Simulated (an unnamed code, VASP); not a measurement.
# Cross-check of Al3As3H4 (AlAs wire along [110], 24 atoms a period, H-terminated) between VASP and the unnamed code, part 2 of 2

Aim: how closely do two programs agree when they are given the same cell, functional and k mesh? Of the first pair: The structure shown is the start of the unnamed-code relaxation below; VASP solves that cell, so the two are compared at the walk's first step.

VASP 6.6.1 and the unnamed code.

So far: Starting point; the unnamed code: relaxation, PBE; VASP: single point, PBE, start cell, pair 1.

### Step 4. Side by side

Known differences besides the potentials themselves: the data sets hold 232 valence electrons in the unnamed code (on its PAW soft_1 files) and 112 in VASP; the cutoff is 420 eV in the unnamed code and 400 eV in VASP (PREC = Accurate, projectors in real space). Total energies have different zeros and are not compared.

Forces on 10 of the 40 atoms, those with the largest forces and the largest differences (eV/Å; atoms numbered as in POSCAR):

```tsv
atom	unnamed code x, y, z	VASP x, y, z
H9	-0.193, 0.414, 0.000	-0.150, 0.352, 0.000
H14	-0.102, 0.733, 0.000	-0.105, 0.738, 0.000
H16	-0.304, -0.477, 0.000	-0.260, -0.415, 0.000
Al19	-0.390, -0.645, 0.000	-0.387, -0.643, 0.000
Al22	-0.353, -1.376, 0.000	-0.354, -1.364, 0.000
Al23	0.008, 0.815, 0.000	0.004, 0.814, 0.000
Al28	0.788, 0.417, 0.000	0.787, 0.415, 0.000
As29	0.650, 0.287, 0.000	0.628, 0.278, 0.000
As31	0.262, -0.075, 0.000	0.351, -0.087, 0.000
As32	0.621, 0.343, 0.000	0.614, 0.337, 0.000
```

The forces differ by 25 meV/Å r.m.s., which is 7.9 % of the r.m.s. force of 0.310 eV/Å (both taken over all components).

### Step 5. The unnamed code: relaxation, PBE

This run makes the geometry at which the two programs are then compared. The cell compared in this pair holds 1743.30 Å³, against 1697.60 Å³ for the pair before.

The structure compared here is the end of the unnamed-code relaxation.

This is the run of step 2 again, met here at its other cell.

### Step 6. VASP: single point, PBE, cell relaxed in part, pair 2

The same cell, functional, mesh and smearing now go to VASP, with its own data sets.

INCAR

```
SYSTEM = Al3As3H4
PREC = Accurate
ENCUT = 500
EDIFF = 1E-06
NELM = 120
ISMEAR = -1
SIGMA = 0.05
LREAL = Auto
ALGO = Normal
GGA = PE
NBANDS = 84
LORBIT = 11
LWAVE = .FALSE.
LCHARG = .FALSE.
ISIF = 2
LASPH = .TRUE.
GGA_COMPAT = .FALSE.
EFERMI = MIDGAP
KPAR = 4
```

POSCAR

```
Al3As3H4
1.0
   21.4940000000      0.0000000000      0.0000000000
    0.0000000000     19.4930000000      0.0000000000
    0.0000000000      0.0000000000      4.1608018465
H Al As
16 12 12
Direct
    0.1436295681      0.4082595724      0.0000000000
    0.4296488695      0.1625998878      0.0000000000
    0.7065728754      0.2881891740      0.0000000000
    0.2314255090      0.6491280913      0.2293245457
    0.7831736863      0.6459531710      0.3100295159
    0.2951383978      0.2650545163      0.5000000000
    0.2873428045      0.8287958841      0.5000000000
    0.5585902389      0.8292932544      0.5000000000
    0.5749677966      0.1826878000      0.5000000000
    0.8437245129      0.4055773910      0.5000000000
    0.8303065885      0.5236216239      0.5000000000
    0.7831736863      0.6459531710      0.6899704841
    0.2314255090      0.6491280913      0.7706754543
    0.1879064380      0.5415901105      0.0000000000
    0.4383480547      0.8143574398      0.0000000000
    0.7021709011      0.8164284624      0.0000000000
    0.2012735056      0.4600737364      0.0000000000
    0.4634821043      0.2351493935      0.0000000000
    0.4652084600      0.4419256023      0.0000000000
    0.7264733455      0.4561279510      0.0000000000
    0.3320011048      0.3359824054      0.5000000000
    0.3361233607      0.5359599547      0.5000000000
    0.3324005250      0.7642134353      0.5000000000
    0.5967494016      0.3448574767      0.5000000000
    0.5977757908      0.5516610242      0.5000000000
    0.6001465402      0.7613220996      0.5000000000
    0.4685147129      0.6505711279      0.0000000000
    0.7427570406      0.6538948772      0.0000000000
    0.3993403839      0.3397353761      0.0000000000
    0.6633158815      0.3501128492      0.0000000000
    0.2785474301      0.6497266331      0.5000000000
    0.2659050199      0.4395168786      0.5000000000
    0.5300649927      0.2431958678      0.5000000000
    0.5327245994      0.6561048217      0.5000000000
    0.5314898307      0.4475744191      0.5000000000
    0.7918960167      0.4584909816      0.5000000000
    0.4009029672      0.5478642108      0.0000000000
    0.3965706370      0.7513953828      0.0000000000
    0.6624358790      0.5573818209      0.0000000000
    0.6647950015      0.7499267569      0.0000000000
```

KPOINTS

```
Automatic mesh
0
Gamma
1 1 20
0 0 0
```

PAW data sets: H, Al and As (PBE family, release 64).

Run with:

```bash
$ mpirun -np 4 vasp_std
```

Numbers of over 12 decimals in the logs are rounded to 6 here.

The program printed:

```text
[... set-up lines as in an earlier step ...]
 entering main loop
       N       E                     dE             d eps       ncg     rms          rms(c)
DAV:   1     0.543781784709E+03    0.54378E+03   -0.33060E+04  1848   0.916E+02
DAV:   2    -0.808853180840E+02   -0.62467E+03   -0.60063E+03  2548   0.166E+02
DAV:   3    -0.163770326180E+03   -0.82885E+02   -0.82156E+02  2240   0.622E+01
DAV:   4    -0.167383508982E+03   -0.36132E+01   -0.36023E+01  2384   0.149E+01
[...]
DAV:  24    -0.159532561624E+03   -0.96463E-05   -0.53486E-07  1520   0.104E-03    0.213E-04
DAV:  25    -0.159532563596E+03   -0.19726E-05   -0.88076E-08  1640   0.531E-04    0.130E-04
DAV:  26    -0.159532564497E+03   -0.90049E-06   -0.51845E-08  1496   0.354E-04
   1 F= -.15953256E+03 E0= -.15953253E+03  d E =-.716617E-04
```

Parts of OUTCAR (step 6):

```text
  Total        0.1101443      0.6285219      0.3322883     -0.0215928      0.0000000      0.0000000
  in kB        0.1012278      0.5776410      0.3053885     -0.0198448      0.0000000      0.0000000
  external PRESSURE =       0.3280858 kB  Pullay stress =       0.0000000 kB

 POSITION                                       TOTAL-FORCE (eV/Angst)
 -----------------------------------------------------------------------------------
      3.08717      7.95820      0.00000         0.014108     -0.007219      0.000000
      9.23487      3.16956      0.00000        -0.001512     -0.000974      0.000000
     15.18708      5.61767      0.00000         0.057747     -0.055240      0.000000
      4.97426     12.65345      0.95417        -0.058140     -0.007458     -0.056717
     16.83354     12.59157      1.28997        -0.005391      0.001525     -0.000232
      6.34370      5.16671      2.08040         0.000447     -0.001049      0.000000
      6.17615     16.15572      2.08040        -0.001981      0.003820      0.000000
     12.00634     16.16541      2.08040         0.000213     -0.001440      0.000000
     12.35836      3.56113      2.08040         0.046624     -0.065849      0.000000
     18.13501      7.90592      2.08040         0.040637     -0.046555      0.000000
     17.84661     10.20696      2.08040         0.032669      0.062669      0.000000
     16.83354     12.59157      2.87083        -0.005391      0.001525      0.000232
      4.97426     12.65345      3.20663        -0.058140     -0.007458      0.056717
      4.03886     10.55722      0.00000        -0.000149      0.015169      0.000000
[...]
-----------------------------------------------------------------------------------
    total drift:                               -0.008995      0.000657      0.000001

  FREE ENERGIE OF THE ION-ELECTRON SYSTEM (eV)
  ---------------------------------------------------
  free  energy   TOTEN  =      -159.5325644968 eV

  energy  without entropy=     -159.5324928351  energy(sigma->0) =     -159.53252867

[... 1 part as in an earlier step ...]

[... 2 further parts left out ...]
[key lines of the parts left out:]
E-fermi :  -1.1502
```

### Step 7. Side by side

What differs besides the data sets and the points named for the pairs above, as far as they apply: the data sets hold 232 valence electrons in the unnamed code (on its PAW soft_1 files) and 112 in VASP; the cutoff is 420 eV in the unnamed code and 500 eV in VASP (PREC = Accurate, projectors in real space); the unnamed code's pressure holds a Pulay correction, VASP's none. Total energies have different zeros and are not compared.

Compared:

```tsv
quantity	unnamed code	VASP	difference
pressure (GPa)	-0.01	0.03	-0.04
gap on the k mesh (eV)	0.740	0.737	+0.003
```

Forces on 8 of the 40 atoms, those with the largest forces and the largest differences (eV/Å; atoms numbered as in POSCAR):

```tsv
atom	unnamed code x, y, z	VASP x, y, z
H3	0.008, 0.009, 0.000	0.058, -0.055, 0.000
H4	-0.001, -0.007, 0.004	-0.058, -0.007, -0.057
H9	-0.005, -0.003, 0.000	0.047, -0.066, 0.000
H13	-0.001, -0.007, -0.004	-0.058, -0.007, 0.057
H15	0.003, -0.002, 0.000	0.052, 0.065, 0.000
As31	-0.002, 0.001, 0.000	0.102, 0.000, 0.000
As36	0.025, -0.003, 0.000	-0.072, -0.011, 0.000
As40	0.002, -0.005, 0.000	-0.035, -0.069, 0.000
```

The forces differ by 28 meV/Å r.m.s., where the r.m.s. force is 0.006 eV/Å in the unnamed code and 0.028 eV/Å in VASP: the atoms lie near their places of rest in the unnamed code, so a percentage would say little (all taken over all components). A gap on the mesh is an upper bound, since the band edges may lie between its points.

### Step 8. Results

```json
{"r.m.s. force difference (single point, PBE, start cell, pair 1)": "7.9 % of the r.m.s. force", "r.m.s. force difference (single point, PBE, cell relaxed in part, pair 2)": "28 meV/Å"}
```

The r.m.s. force difference is 7.9 % of the r.m.s. force (single point, PBE, start cell, pair 1), beyond the 3 % picked in this series as the mark of a large difference. The data sets hold unlike numbers of valence electrons (232 in the unnamed code and 112 in VASP), so part of the differences may come from the potentials. What causes the difference of the single point, PBE, start cell, pair 1 pair stays open here. What causes the difference of the single point, PBE, cell relaxed in part, pair 2 pair stays open here. How closely two codes agree says nothing of how well the functional describes the real material.

[Lines on the potential files, build, host, timing and source positions are cut from VASP's logs without a mark.]

[Logs are printed without paths, hosts, clocks, repeated set-up lines and the standing remarks that a program may print on its own settings, such as how far it seeks lower states.]

[Hosts, paths, dates, database ids (printed as entryN), source tags and the programs' standing remarks are cut or masked in the printed files.]

[VASP runs that did not converge can be left out without a line of their own.]
